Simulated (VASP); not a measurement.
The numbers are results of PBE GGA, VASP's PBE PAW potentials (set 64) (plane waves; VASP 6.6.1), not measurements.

VASP ran on this input.

INCAR:
```
SYSTEM = SrTe
PREC = Accurate
ENCUT = 500
EDIFF = 1E-6
NELM = 100
ALGO = Normal
LREAL = .FALSE.
LASPH = .TRUE.
ISMEAR = 0
SIGMA = 0.05
GGA = PE
LMAXMIX = 4
LWAVE = .FALSE.
LCHARG = .FALSE.
IBRION = 2
ISIF = 3
NSW = 40
EDIFFG = -0.02
PSTRESS = 50
```

**KPOINTS**
```
kpoints
0
G
  7 7 7
```

### POSCAR
```
SrTe
1.0
  0.0000000000   3.2306282688   3.2306282688
  3.2306282688   0.0000000000   3.2306282688
  3.2306282688   3.2306282688   0.0000000000
Sr Te
1 1
Cartesian
  0.0000000000   0.0000000000   0.0000000000
  3.2306282688   3.2306282688   3.2306282688
```

POTCAR, in this order: Sr_sv Te (PBE.64 set). Program: vasp_std.

What VASP printed:

### OUTCAR
```
 ion  position               nearest neighbor table
   1  0.000  0.000  0.000-   2 3.23   2 3.23   2 3.23   2 3.23   2 3.23   2 3.23
   2  0.500  0.500  0.500-   1 3.23   1 3.23   1 3.23   1 3.23   1 3.23   1 3.23
  LATTYP: Found a face centered cubic cell.
 ALAT       =     6.4612565376
 Subroutine PRICEL returns:
 Original cell was already a primitive cell.
 Subroutine GETGRP returns: Found 48 space group operations
The static configuration has the point symmetry O_h .
The dynamic configuration has the point symmetry O_h .
 Subroutine INISYM returns: Found 48 space group operations
 Subroutine IBZKPT returns following result:
 Found     20 irreducible k-points:

 Following reciprocal coordinates:
            Coordinates               Weight
  0.000000  0.000000  0.000000      1.000000
  0.142857  0.000000  0.000000      8.000000
  0.285714  0.000000  0.000000      8.000000
  0.428571  0.000000  0.000000      8.000000
  0.142857  0.142857  0.000000      6.000000
  0.285714  0.142857  0.000000     24.000000
  0.428571  0.142857  0.000000     24.000000
 -0.428571  0.142857  0.000000     24.000000
 -0.285714  0.142857  0.000000     24.000000
 -0.142857  0.142857  0.000000     12.000000
  0.285714  0.285714  0.000000      6.000000
  0.428571  0.285714  0.000000     24.000000
 -0.428571  0.285714  0.000000     24.000000
 -0.285714  0.285714  0.000000     12.000000
  0.428571  0.428571  0.000000      6.000000
 -0.428571  0.428571  0.000000     12.000000
  0.428571  0.285714  0.142857     24.000000
 -0.428571  0.285714  0.142857     48.000000
 -0.428571  0.428571  0.142857     24.000000
 -0.285714  0.428571  0.142857     24.000000
   k-points           NKPTS =     20   k-points in BZ     NKDIM =     20   number of bands    NBANDS=     12
   number of dos      NEDOS =    301   number of ions     NIONS =      2
   total plane-waves  NPLWV =  46656
   dimension x,y,z NGX =    36 NGY =   36 NGZ =   36
...
```

OSZICAR:
```
       N       E                     dE             d eps       ncg     rms          rms(c)
DAV:   1     0.725935136748E+02    0.72594E+02   -0.72072E+03   480   0.114E+03
DAV:   2    -0.391657318708E+01   -0.76510E+02   -0.72092E+02   588   0.205E+02
DAV:   3    -0.797148310995E+01   -0.40549E+01   -0.40275E+01   644   0.448E+01
DAV:   4    -0.822128773151E+01   -0.24980E+00   -0.24951E+00   792   0.975E+00
DAV:   5    -0.822286498519E+01   -0.15773E-02   -0.15771E-02   620   0.904E-01    0.183E+01
DAV:   6    -0.814477664940E+01    0.78088E-01   -0.14624E-01   580   0.243E+00    0.110E+01
DAV:   7    -0.814778161968E+01   -0.30050E-02   -0.17452E-01   624   0.306E+00    0.794E-01
DAV:   8    -0.814715332207E+01    0.62830E-03   -0.20965E-02   584   0.776E-01    0.279E-01
DAV:   9    -0.814739892355E+01   -0.24560E-03   -0.76694E-04   620   0.229E-01    0.965E-02
DAV:  10    -0.814752407183E+01   -0.12515E-03   -0.95964E-05   564   0.698E-02    0.276E-02
DAV:  11    -0.814754407928E+01   -0.20007E-04   -0.25183E-05   604   0.365E-02    0.112E-02
DAV:  12    -0.814754404864E+01    0.30635E-07   -0.65016E-07   476   0.521E-03
   1 F= -.60430370E+01 E0= -.60430370E+01  d E =-.604304E+01
```

### OUTCAR
```
------------------------ aborting loop because EDIFF is reached ----------------------------------------
  FORCE on cell =-STRESS in cart. coord.  units (eV):
  Direction    XX          YY          ZZ          XY          YZ          ZX
  --------------------------------------------------------------------------------------
  Total        2.0994227      2.0994227      2.0994227      0.0000000      0.0000000     -0.0000000
  in kB       49.8792030     49.8792030     49.8792030      0.0000000      0.0000000     -0.0000000
  external PRESSURE =      -0.1207970 kB  Pullay stress =      50.0000000 kB
  volume of cell :       67.44
      direct lattice vectors                 reciprocal lattice vectors
     0.000000000  3.230628269  3.230628269    -0.154768657  0.154768657  0.154768657
     3.230628269  0.000000000  3.230628269     0.154768657 -0.154768657  0.154768657
     3.230628269  3.230628269  0.000000000     0.154768657  0.154768657 -0.154768657
 POSITION                                       TOTAL-FORCE (eV/Angst)
 -----------------------------------------------------------------------------------
      0.00000      0.00000      0.00000         0.000000      0.000000     -0.000000
      3.23063      3.23063      3.23063        -0.000000      0.000000      0.000000
 -----------------------------------------------------------------------------------
    total drift:                                0.000000      0.000000      0.000000
  FREE ENERGIE OF THE ION-ELECTRON SYSTEM (eV)
  ---------------------------------------------------
  free  energy   TOTEN  =        -8.1475440486 eV

  energy  without entropy=       -8.1475440486  energy(sigma->0) =       -8.14754405
  enthalpy is  TOTEN    =        -6.0430370012 eV   P V=        2.1045070474

 reached required accuracy - stopping structural energy minimisation
```
(Selected blocks of OUTCAR.)

File OUTCAR:
```
 val. band max:        3.5479547715   @ k =   0.0000   0.0000   0.0000

 cond. band min:       5.0348495217   @ k =   0.4286   0.4286   0.0000


 Fermi energy:         3.8819742344

 k-point     1 :       0.0000    0.0000    0.0000
  band No.  band energies     occupation
      1     -30.9194      2.00000
      2     -12.9411      2.00000
      3     -12.9411      2.00000
      4     -12.9411      2.00000
      5      -6.7391      2.00000
      6       3.5480      2.00000
      7       3.5480      2.00000
      8       3.5480      2.00000
      9       6.7084      0.00000
     10       6.7084      0.00000
     11       6.7084      0.00000
     12       6.8256      0.00000

 k-point     2 :       0.1429    0.0000    0.0000
  band No.  band energies     occupation
      1     -30.9180      2.00000
      2     -12.9806      2.00000
      3     -12.9425      2.00000
      4     -12.9425      2.00000
      5      -6.5953      2.00000
      6       2.6371      2.00000
      7       3.1991      2.00000
      8       3.1991      2.00000
      9       6.6925      0.00000
     10       7.0054      0.00000
     11       7.0054      0.00000
     12       7.9007      0.00000

 k-point     3 :       0.2857    0.0000    0.0000
  band No.  band energies     occupation
      1     -30.9149      2.00000
      2     -13.0657      2.00000
      3     -12.9455      2.00000
      4     -12.9455      2.00000
      5      -6.2511      2.00000
      6       1.3133      2.00000
      7       2.6277      2.00000
      8       2.6277      2.00000
      9       6.8404      0.00000
     10       7.7455      0.00000
     11       7.7455      0.00000
     12       9.4640      0.00000

 k-point     4 :       0.4286    0.0000    0.0000
  band No.  band energies     occupation
      1     -30.9124      2.00000
      2     -13.1310      2.00000
      3     -12.9479      2.00000
      4     -12.9479      2.00000
      5      -5.9458      2.00000
      6       0.4839      2.00000
...
```

Unless said otherwise, spin-orbit coupling is left out, though it shifts the bands of the heavy elements here.

The compound is SrTe in the rock salt structure. It was relaxed first under an external pressure of 5 GPa.
